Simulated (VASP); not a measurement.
## VASP 6.6.1 run: MgCl₂

INCAR

```
PREC = Accurate
ISMEAR = -1
NBANDS = 15
GGA = PE
EDIFF = 1E-7
LREAL = .FALSE.
ENCUT = 520
LCHARG = .FALSE.
LWAVE = .FALSE.
SIGMA = 0.02
LASPH = .TRUE.
ISIF = 2
IBRION = -1
NELM = 83
NSW = 0
```

KPOINTS

```
KPOINTS created by Atomic Simulation Environment
0
Gamma
8 8 8
0 0 0
```

POSCAR

```
Mg Cl
 1.0000000000000000
     3.1663960000000002    0.0000000000000000    3.0888190000000000
     0.0000000000000000    3.1663960000000002    3.0888190000000000
     3.1663960000000002    3.1663960000000002    0.0000000000000000
 Mg  Cl
   1   2
Cartesian
  0.0000000000000000  0.0000000000000000  0.0000000000000000
  1.5831980000000001  1.5831980000000001  1.5444095000000000
  4.7495940000000010  4.7495940000000010  4.6332284999999995
```

The recommended PBE PAW datasets give the neutral cell 16 valence electrons.

Command

```
mpirun -np 1 vasp_std
```

**Question.** How does this run end, and what does it give?

**Answer.** VASP stopped before the first electronic step.

Standard output (part)

```
|     EEEEEEE  RRRRRR   RRRRRR   OOOOOOO  RRRRRR      ###     ###     ###     |
|     E        R     R  R     R  O     O  R     R     ###     ###     ###     |
|     E        R     R  R     R  O     O  R     R     ###     ###     ###     |
|     EEEEE    RRRRRR   RRRRRR   O     O  RRRRRR       #       #       #      |
|     E        R    R   R    R   O     O  R    R      ###     ###     ###     |
|     EEEEEEE  R     R  R     R  OOOOOOO  R     R     ###     ###     ###     |
|     ERROR: the triple product of the basis vectors is negative exchange     |
|     two basis vectors                                                       |
|       ---->  I REFUSE TO CONTINUE WITH THIS SICK JOB ... BYE!!! <----       |
```

The fault: left-handed cell vectors.

Time and hardware: the VASP run behind this (3 atoms in its input) lasted 0.4 s of wall time on one MPI rank of Intel Xeon 6975P-C. The host was shared, so the time is rough.
